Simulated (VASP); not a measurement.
These are vdW-DF2, VASP's PBE PAW potentials (set 64) (plane waves; VASP) values and carry that method's errors.

Input for VASP

**INCAR**
```
AGGAC = 0.0
ALGO = Normal
EDIFF = 1E-7
EDIFFG = -0.01
ENCUT = 520
GGA = ML
IBRION = 2
ISIF = 4
ISMEAR = 0
LASPH = .True.
LCHARG = .False.
LMAXMIX = 4
LREAL = .False.
LUSE_VDW = .True.
LWAVE = .False.
NELM = 100
NSW = 30
PREC = Accurate
SIGMA = 0.05
SYSTEM = Te
ZAB_VDW = -1.8867
```

KPOINTS:
```
Automatic mesh
0
Gamma
5 5 4
0 0 0
```

POSCAR:
```
Te
1
    2.3701713431    -4.1052568182     0.0000000000
    2.3701713431     4.1052568182     0.0000000000
    0.0000000000     0.0000000000     5.9469144279
Te
3
Direct
  0.0000000000   0.2532069442   0.6666670000
  0.7467930558   0.7467930558   0.0000000000
  0.2532069442   0.0000000000   0.3333330000
```

POTCAR, in this order: Te (PBE.64 set). Program: vasp_std.

The resulting files:

### OUTCAR
```
 ion  position               nearest neighbor table
   1  0.000  0.253  0.667-   2 2.87   3 2.87
   2  0.747  0.747  0.000-   3 2.87   1 2.87
   3  0.253  0.000  0.333-   2 2.87   1 2.87
  LATTYP: Found a hexagonal cell.
 ALAT       =     4.7403423652
 C/A-ratio  =     1.2545326835
 Subroutine PRICEL returns:
 Original cell was already a primitive cell.
 Subroutine GETGRP returns: Found  6 space group operations
The static configuration has the point symmetry C_2 .
 The point group associated with its full space group is D_3 .
The dynamic configuration has the point symmetry C_2 .
 Subroutine INISYM returns: Found  6 space group operations
 Subroutine IBZKPT returns following result:
 Found     17 irreducible k-points:

 Following reciprocal coordinates:
            Coordinates               Weight
  0.000000  0.000000  0.000000      1.000000
  0.200000  0.000000  0.000000      6.000000
  0.400000  0.000000  0.000000      6.000000
  0.200000  0.200000  0.000000      6.000000
  0.400000  0.200000  0.000000      6.000000
  0.000000  0.000000  0.250000      2.000000
  0.200000  0.000000  0.250000      6.000000
  0.000000  0.200000  0.250000      6.000000
  0.400000  0.000000  0.250000      6.000000
  0.000000  0.400000  0.250000      6.000000
  0.200000  0.200000  0.250000     12.000000
  0.400000  0.200000  0.250000     12.000000
  0.000000  0.000000  0.500000      1.000000
  0.200000  0.000000  0.500000      6.000000
  0.400000  0.000000  0.500000      6.000000
  0.200000  0.200000  0.500000      6.000000
  0.400000  0.200000  0.500000      6.000000
   k-points           NKPTS =     17   k-points in BZ     NKDIM =     17   number of bands    NBANDS=     13
   number of dos      NEDOS =    301   number of ions     NIONS =      3
   total plane-waves  NPLWV =  62208
   dimension x,y,z NGX =    36 NGY =   36 NGZ =   48
...
```

### OSZICAR
```
       N       E                     dE             d eps       ncg     rms          rms(c)
DAV:   1     0.852156615416E+02    0.85216E+02   -0.63759E+03   442   0.108E+03
DAV:   2     0.271902265524E+01   -0.82497E+02   -0.79537E+02   616   0.150E+02
DAV:   3    -0.288343363629E+01   -0.56025E+01   -0.55729E+01   502   0.463E+01
DAV:   4    -0.299524553933E+01   -0.11181E+00   -0.11157E+00   622   0.764E+00
DAV:   5    -0.299734711905E+01   -0.21016E-02   -0.21015E-02   541   0.971E-01    0.892E+00
DAV:   6    -0.295672608252E+01    0.40621E-01   -0.53925E-02   482   0.175E+00    0.584E+00
DAV:   7    -0.295761152707E+01   -0.88544E-03   -0.13037E-01   442   0.276E+00    0.383E-01
DAV:   8    -0.295498865579E+01    0.26229E-02   -0.16485E-02   462   0.872E-01    0.345E-01
DAV:   9    -0.295505441182E+01   -0.65756E-04   -0.56959E-04   577   0.178E-01    0.154E-01
DAV:  10    -0.295525003330E+01   -0.19562E-03   -0.26402E-04   457   0.172E-01    0.488E-02
DAV:  11    -0.295524622036E+01    0.38129E-05   -0.17980E-05   537   0.322E-02    0.210E-02
DAV:  12    -0.295524673306E+01   -0.51270E-06   -0.28325E-06   487   0.132E-02    0.105E-02
DAV:  13    -0.295524657012E+01    0.16294E-06   -0.83116E-07   482   0.967E-03    0.783E-03
DAV:  14    -0.295524662550E+01   -0.55376E-07   -0.62975E-08   241   0.173E-03
   1 F= -.29552466E+01 E0= -.29552466E+01  d E =-.295525E+01
       N       E                     dE             d eps       ncg     rms          rms(c)
DAV:   1    -0.296992671808E+01   -0.14680E-01   -0.61777E-01   442   0.443E+00    0.629E-01
DAV:   2    -0.297190485950E+01   -0.19781E-02   -0.26271E-02   472   0.101E+00    0.138E-01
DAV:   3    -0.297170019082E+01    0.20467E-03   -0.52720E-04   512   0.173E-01    0.863E-02
DAV:   4    -0.297167306468E+01    0.27126E-04   -0.36250E-04   462   0.133E-01    0.249E-02
DAV:   5    -0.297168159859E+01   -0.85339E-05   -0.54260E-05   457   0.525E-02    0.224E-02
DAV:   6    -0.297168232762E+01   -0.72903E-06   -0.24412E-06   532   0.140E-02    0.140E-02
DAV:   7    -0.297168297988E+01   -0.65226E-06   -0.62297E-07   447   0.761E-03    0.186E-03
DAV:   8    -0.297168301867E+01   -0.38789E-07   -0.47834E-08   221   0.224E-03
   2 F= -.29716830E+01 E0= -.29716830E+01  d E =-.164364E-01
       N       E                     dE             d eps       ncg     rms          rms(c)
DAV:   1    -0.296709352068E+01    0.45895E-02   -0.43921E+00   442   0.118E+01    0.150E+00
DAV:   2    -0.298185732730E+01   -0.14764E-01   -0.18888E-01   467   0.269E+00    0.368E-01
DAV:   3    -0.298058117725E+01    0.12762E-02   -0.35700E-03   517   0.457E-01    0.226E-01
DAV:   4    -0.298048507882E+01    0.96098E-04   -0.23815E-03   457   0.347E-01    0.576E-02
DAV:   5    -0.298054038657E+01   -0.55308E-04   -0.36889E-04   452   0.134E-01    0.566E-02
DAV:   6    -0.298054691095E+01   -0.65244E-05   -0.16532E-05   527   0.368E-02    0.375E-02
DAV:   7    -0.298054961767E+01   -0.27067E-05   -0.38337E-06   442   0.197E-02    0.598E-03
DAV:   8    -0.298054993060E+01   -0.31293E-06   -0.45051E-07   487   0.666E-03    0.189E-03
DAV:   9    -0.298054991773E+01    0.12868E-07   -0.86169E-09   226   0.880E-04
   3 F= -.29805499E+01 E0= -.29805499E+01  d E =-.253033E-01
       N       E                     dE             d eps       ncg     rms          rms(c)
DAV:   1    -0.298158427827E+01   -0.10343E-02   -0.34964E-01   442   0.334E+00    0.433E-01
DAV:   2    -0.298280977848E+01   -0.12255E-02   -0.14597E-02   467   0.753E-01    0.102E-01
DAV:   3    -0.298272675389E+01    0.83025E-04   -0.26430E-04   522   0.125E-01    0.627E-02
DAV:   4    -0.298272573145E+01    0.10224E-05   -0.18094E-04   452   0.970E-02    0.166E-02
DAV:   5    -0.298272906226E+01   -0.33308E-05   -0.24719E-05   462   0.356E-02    0.136E-02
DAV:   6    -0.298272962694E+01   -0.56468E-06   -0.11313E-06   522   0.970E-03    0.856E-03
DAV:   7    -0.298272941095E+01    0.21599E-06   -0.34939E-07   434   0.570E-03    0.125E-03
DAV:   8    -0.298272941291E+01   -0.19623E-08   -0.25455E-08   221   0.162E-03
   4 F= -.29827294E+01 E0= -.29827294E+01  d E =-.274828E-01
```

File OUTCAR:
```
------------------------ aborting loop because EDIFF is reached ----------------------------------------
  FORCE on cell =-STRESS in cart. coord.  units (eV):
  Direction    XX          YY          ZZ          XY          YZ          ZX
  --------------------------------------------------------------------------------------
  Total        0.7919539      0.7919538      0.7637492      0.0000000      0.0000000      0.0000000
  in kB       10.9639929     10.9639907     10.5735199      0.0000000      0.0000000      0.0000000
  external PRESSURE =      10.8338345 kB  Pullay stress =       0.0000000 kB
  volume of cell :      115.73
      direct lattice vectors                 reciprocal lattice vectors
     2.344541992 -4.060865433  0.000000000     0.213261269 -0.123126464  0.000000000
     2.344541992  4.060865433 -0.000000000     0.213261269  0.123126464  0.000000000
    -0.000000000  0.000000000  6.077642486    -0.000000000  0.000000000  0.164537483
 POSITION                                       TOTAL-FORCE (eV/Angst)
 -----------------------------------------------------------------------------------
      0.61648      1.06777      4.05176        -0.003020     -0.005231     -0.000000
      3.45612      0.00000      0.00000         0.006040      0.000000     -0.000000
      0.61648     -1.06777      2.02588        -0.003020      0.005231      0.000000
 -----------------------------------------------------------------------------------
    total drift:                               -0.000149     -0.000406      0.000012
  FREE ENERGIE OF THE ION-ELECTRON SYSTEM (eV)
  ---------------------------------------------------
  free  energy   TOTEN  =        -2.9827294129 eV

  energy  without entropy=       -2.9827294129  energy(sigma->0) =       -2.98272941

 reached required accuracy - stopping structural energy minimisation
```
(Selected blocks of OUTCAR.)

CONTCAR:
```
Te
   1.00000000000000
     2.3445419924834714   -4.0608654330176392    0.0000000000000000
     2.3445419924834714    4.0608654330176392   -0.0000000000000000
    -0.0000000000000000    0.0000000000000000    6.0776424858718707
  Te
     3
Direct
     0.0000000000014697    0.2629426960858590    0.6666669999999968
     0.7370573039126713    0.7370573039126713    0.0000000000000000
     0.2629426960858590    0.0000000000014697    0.3333330000000032
```

OUTCAR:
```
 val. band max:        4.4080847671   @ k =   0.4000   0.2000   0.5000

 cond. band min:       5.0295358500   @ k =   0.0000   0.0000   0.5000


 Fermi energy:         4.6824520534

 k-point     1 :       0.0000    0.0000    0.0000
  band No.  band energies     occupation
      1      -8.3245      2.00000
      2      -5.5673      2.00000
      3      -5.5673      2.00000
      4       1.7874      2.00000
      5       1.8879      2.00000
      6       1.8879      2.00000
      7       3.1070      2.00000
      8       3.1070      2.00000
      9       3.8738      2.00000
     10       5.4165      0.00000
     11       5.4165      0.00000
     12       5.9436      0.00000
     13       9.8301      0.00000

 k-point     2 :       0.2000    0.0000    0.0000
  band No.  band energies     occupation
      1      -8.1242      2.00000
      2      -5.6808      2.00000
      3      -5.5435      2.00000
      4       0.8296      2.00000
      5       1.2912      2.00000
      6       1.6916      2.00000
      7       3.3786      2.00000
      8       3.6605      2.00000
      9       3.7948      2.00000
     10       5.3412      0.00000
     11       5.3985      0.00000
     12       5.9424      0.00000
     13       9.1530      0.00000

 k-point     3 :       0.4000    0.0000    0.0000
  band No.  band energies     occupation
      1      -7.6790      2.00000
      2      -6.0404      2.00000
      3      -5.4973      2.00000
      4       0.4226      2.00000
      5       0.7901      2.00000
      6       1.3989      2.00000
      7       2.0990      2.00000
      8       3.6005      2.00000
      9       3.7792      2.00000
     10       5.3945      0.00000
     11       5.5068      0.00000
     12       7.2900      0.00000
     13       8.2555      0.00000

 k-point     4 :       0.2000    0.2000    0.0000
  band No.  band energies     occupation
      1      -7.7893      2.00000
      2      -5.8518      2.00000
      3      -5.6036      2.00000
...
```

Unless said otherwise, spin-orbit coupling is left out, though it shifts the bands of the heavy elements here.

The band edges printed are only the extremes on the 5×5×4 mesh. It misses the H point (1/3, 1/3, 1/2), near which trigonal tellurium has its band edges, so the gap and its k-points aren't converged, and the true gap at this level can be smaller.

The compound is Te in the trig structure. This cell is one point of a volume scan, at 0.94 of the reference volume. Symmetry was kept, so distortions that lower it aren't found.
